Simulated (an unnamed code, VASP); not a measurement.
# AlP: VASP beside the unnamed code, part 2 of 2

Wanted: the spread between two codes on one cell, functional and k mesh. The structure shown is the end of the unnamed-code relaxation below.

VASP 6.6.1 and the unnamed code.

So far. Step 3 (VASP: single point, PBEsol, pair 1): The run ends at a pressure of 1.85 GPa.

### Step 6. VASP: single point, PBEsol, pair 2

Level of this step: PBEsol; plane waves and PAW (P, Al) (VASP).

The same cell, functional, mesh and smearing now go to VASP, with its own data sets.

INCAR reads:

```
SYSTEM = AlP
PREC = Accurate
ENCUT = 500
EDIFF = 1E-06
NELM = 120
ISMEAR = -1
SIGMA = 0.02
LREAL = .FALSE.
ALGO = Normal
GGA = PS
NBANDS = 14
LORBIT = 11
LWAVE = .FALSE.
LCHARG = .FALSE.
ISIF = 2
LASPH = .TRUE.
GGA_COMPAT = .FALSE.
EFERMI = MIDGAP
```

POSCAR reads:

```
AlP
1.0
    3.8293348500      0.0000000000      0.0000000000
    0.0000000000      3.8293348500      0.0000000000
    0.0000000000      0.0000000000      5.5251486288
P Al
2 2
Direct
    0.5000000000      0.0000000000      0.7500000000
    0.0000000000      0.5000000000      0.2500000000
    0.0000000000      0.0000000000      0.0000000000
    0.5000000000      0.5000000000      0.5000000000
```

KPOINTS reads:

```
Automatic mesh
0
Gamma
7 7 5
0 0 0
```

PAW data sets: P and Al (PBE family, release 64).

The run is started by

```
mpirun -np 1 vasp_std
```

Numbers of over 12 decimals in the logs are rounded to 6 here.

What it wrote:

```text
[banner, memory and clock lines left out]
running    1 mpi-ranks, on    1 nodes
[...]
[... a notice as in an earlier step ...]

 LDA part: xc-table for (Slater+PW92), standard interpolation
 POSCAR, INCAR and KPOINTS ok, starting setup
[...]
entering main loop
       N       E                     dE             d eps       ncg     rms          rms(c)
DAV:   1     0.364127969107E+02    0.36413E+02   -0.56735E+03   840   0.873E+02
DAV:   2    -0.195874525038E+02   -0.56000E+02   -0.51598E+02  1158   0.137E+02
DAV:   3    -0.226812827120E+02   -0.30938E+01   -0.30724E+01  1128   0.324E+01
DAV:   4    -0.227226226157E+02   -0.41340E-01   -0.41329E-01  1002   0.473E+00
[...]
DAV:  10    -0.219832025581E+02   -0.99858E-04   -0.15233E-04   992   0.804E-02    0.161E-02
DAV:  11    -0.219832021814E+02    0.37670E-06   -0.23910E-05  1082   0.257E-02    0.200E-02
DAV:  12    -0.219832018984E+02    0.28303E-06   -0.56032E-06   978   0.122E-02
   1 F= -.21983202E+02 E0= -.21983202E+02  d E =-.404183E-17
```

OUTCAR, selected parts (step 6):

```text
  Total        0.6954922      0.6954922      0.0241316      0.0000000      0.0000000     -0.0000000
  in kB       13.7534679     13.7534679      0.4772052      0.0000000      0.0000000     -0.0000000
  external PRESSURE =       9.3280470 kB  Pullay stress =       0.0000000 kB

 POSITION                                       TOTAL-FORCE (eV/Angst)
 -----------------------------------------------------------------------------------
      1.91467      0.00000      4.14386        -0.000000     -0.000000     -0.000000
      0.00000      1.91467      1.38129        -0.000000      0.000000      0.000000
      0.00000      0.00000      0.00000        -0.000000     -0.000000     -0.000000
      1.91467      1.91467      2.76257         0.000000      0.000000     -0.000000
 -----------------------------------------------------------------------------------
    total drift:                               -0.000000     -0.000000     -0.000000

  FREE ENERGIE OF THE ION-ELECTRON SYSTEM (eV)
  ---------------------------------------------------
  free  energy   TOTEN  =       -21.9832018984 eV

  energy  without entropy=      -21.9832018984  energy(sigma->0) =      -21.98320190

[... 1 part as in an earlier step ...]

[... 2 further parts left out ...]
[key lines of the parts left out:]
E-fermi :   5.3447
```

The run ends at a pressure of 0.93 GPa.

### Step 7. Comparison

Both answers:

| quantity | unnamed code | VASP | difference |
| --- | --- | --- | --- |
| pressure (GPa) | 0.89 | 0.93 | -0.05 |
| gap on the k mesh (eV) | 1.470 | 1.468 | +0.002 |

A gap on the mesh is an upper bound, since the band edges may lie between its points.

### Step 8. The unnamed code: relaxation, PBEsol

This run makes the geometry at which the two programs are then compared. The cell compared in this pair holds 79.30 Å³, against 81.02 Å³ for the pair before.

The structure compared here is the end of the unnamed-code relaxation.

input.yaml reads:

```yaml
crystal:
  lattice:
    - [3.75197455, 0.0, 0.0]
    - [0.0, 3.75197455, 0.0]
    - [0.0, 0.0, 5.568662582]
  atoms:
    - { symbol: P, position: [0.5, 0.0, 0.75] }
    - { symbol: P, position: [0.0, 0.5, 0.25] }
    - { symbol: Al, position: [0.0, 0.0, 0.0] }
    - { symbol: Al, position: [0.5, 0.5, 0.5] }
kpoints:
  mp_grid: { grid: [7, 7, 5] }
scf:
  occupations: { method: fermi_dirac, width: 0.02 }
hamiltonian:
  xc: pbesol
  pseudopotentials: { kind: paw, paw: { folder: soft_1 }, xc_functional: pbe }
basis:
  ecutwfc: 600
output:
  forces: true
  stress: true
relax:
  f_tol: 0.005
  max_steps: 70
  cell: { stress_tol: 0.02, p_target: 0, fix: [a, b, alpha, beta, gamma] }
```

The run is started by

```
dft run input.yaml --threads 4 --pin off --max-ram 18432MiB --backend cpu --events-out ev --progress --plain --runs-dir out
```

What it wrote:

```text
[...]
Crystal: 4 atoms, lattice volume = 78.392 Å³
Basis set: ecut = 600 eV, 2615 PW (Γ), exchange–correlation on 60×60×90 points (8 copies of the dense FFT grid, shifted against one another)
Bands: 12, of which v1, the nominal top of the filled ones, is band 8 counted from 1 (7 counted from 0)
Symmetry: 16 space group operations
[...]
k-points: 30 of 245 (time reversal used)
[...]
0.000000      -0.000000       0.004279
  P = ⅓ Tr σ = 2.7916 GPa (27.916 kbar)
--- Relaxed structure (3 steps of the walk, 3 accepted, 1 SCFs on fresh bases) ---
[...]
cell:  # Å, volume = 79.2981 Å³
    - [3.75197455, 0.0, 0]
    - [0.0, 3.75197455, 0]
    - [0, 0, 5.633046]
  atoms:
    - { symbol: P, position: [0.5, 0, 0.75] }
    - { symbol: P, position: [0, 0.5, 0.25] }
    - { symbol: Al, position: [0, 0, 0] }
    - { symbol: Al, position: [0.5, 0.5, 0.5] }
[key lines of the parts left out:]
SCF converged after 5 iterations
Free energy (F): -2531.410003 eV
Fermi energy:    6.011520 eV
```

Together with a second run for the bands (not shown), it took 8.2 s on 4 threads of Arm Neoverse V1, shared host.

### Step 9. VASP: single point, PBEsol, pair 3

The same cell, functional, mesh and smearing now go to VASP, with its own data sets.

INCAR is that of step 6.

POSCAR reads:

```
AlP
1.0
    3.7519745500      0.0000000000      0.0000000000
    0.0000000000      3.7519745500      0.0000000000
    0.0000000000      0.0000000000      5.6330457502
P Al
2 2
Direct
    0.5000000000      0.0000000000      0.7500000000
    0.0000000000      0.5000000000      0.2500000000
    0.0000000000      0.0000000000      0.0000000000
    0.5000000000      0.5000000000      0.5000000000
```

KPOINTS is that of step 6.

The run is started by

```
mpirun -np 1 vasp_std
```

What it wrote:

```text
[... set-up lines as in an earlier step ...]
 entering main loop
       N       E                     dE             d eps       ncg     rms          rms(c)
DAV:   1     0.364231182979E+02    0.36423E+02   -0.58147E+03   848   0.884E+02
DAV:   2    -0.197153425741E+02   -0.56138E+02   -0.51979E+02  1194   0.137E+02
DAV:   3    -0.226483054279E+02   -0.29330E+01   -0.29167E+01  1158   0.315E+01
DAV:   4    -0.226864121273E+02   -0.38107E-01   -0.38098E-01   954   0.459E+00
[...]
DAV:  10    -0.219268115644E+02   -0.87405E-04   -0.14134E-04  1030   0.777E-02    0.181E-02
DAV:  11    -0.219268117467E+02   -0.18230E-06   -0.21601E-05  1078   0.248E-02    0.213E-02
DAV:  12    -0.219268117993E+02   -0.52588E-07   -0.84211E-06   996   0.144E-02
   1 F= -.21926812E+02 E0= -.21926812E+02  d E =-.197600E-15
```

OUTCAR, selected parts (step 9):

```text
  Total        2.0912550      2.0912550      0.0245114      0.0000000      0.0000000      0.0000000
  in kB       42.2527051     42.2527051      0.4952393      0.0000000      0.0000000      0.0000000
  external PRESSURE =      28.3335498 kB  Pullay stress =       0.0000000 kB

 POSITION                                       TOTAL-FORCE (eV/Angst)
 -----------------------------------------------------------------------------------
      1.87599      0.00000      4.22478         0.000000      0.000000     -0.000000
      0.00000      1.87599      1.40826         0.000000      0.000000      0.000000
      0.00000      0.00000      0.00000         0.000000     -0.000000     -0.000000
      1.87599      1.87599      2.81652        -0.000000      0.000000     -0.000000
 -----------------------------------------------------------------------------------
    total drift:                               -0.000000     -0.000000     -0.000000

  FREE ENERGIE OF THE ION-ELECTRON SYSTEM (eV)
  ---------------------------------------------------
  free  energy   TOTEN  =       -21.9268117993 eV

  energy  without entropy=      -21.9268117993  energy(sigma->0) =      -21.92681180

[... 1 part as in an earlier step ...]

[... 2 further parts left out ...]
[key lines of the parts left out:]
E-fermi :   5.5529
```

The run ends at a pressure of 2.83 GPa.

### Step 10. Differences

Compared:

| quantity | unnamed code | VASP | difference |
| --- | --- | --- | --- |
| pressure (GPa) | 2.79 | 2.83 | -0.04 |
| gap on the k mesh (eV) | 1.326 | 1.323 | +0.002 |

A gap on the mesh is an upper bound, since the band edges may lie between its points.

### Step 11. Outcome

| Quantity | Value |
| --- | --- |
| difference in gap on the k mesh (single point, PBEsol, pair 1) | 0.0023 eV |
| difference in gap on the k mesh (single point, PBEsol, pair 2) | 0.0020 eV |
| difference in gap on the k mesh (single point, PBEsol, pair 3) | 0.0025 eV |

What this shows: The difference in gap on the k mesh is 0.0025 eV (single point, PBEsol, pair 3), within the 0.08 eV picked in this series as the mark of a large difference. 3 further pairs of this series are not shown here. How closely two codes agree says nothing of how well the functional describes the real material.

[Lines on the potential files, build, host, timing and source positions are cut from VASP's logs without a mark.]

[Logs are printed without paths, hosts, clocks, repeated set-up lines and the standing remarks that a program may print on its own settings, such as how far it seeks lower states.]

[Hosts, paths, dates, database ids (printed as entryN), source tags and the programs' standing remarks are cut or masked in the printed files.]

[VASP runs that did not converge can be left out without a line of their own.]
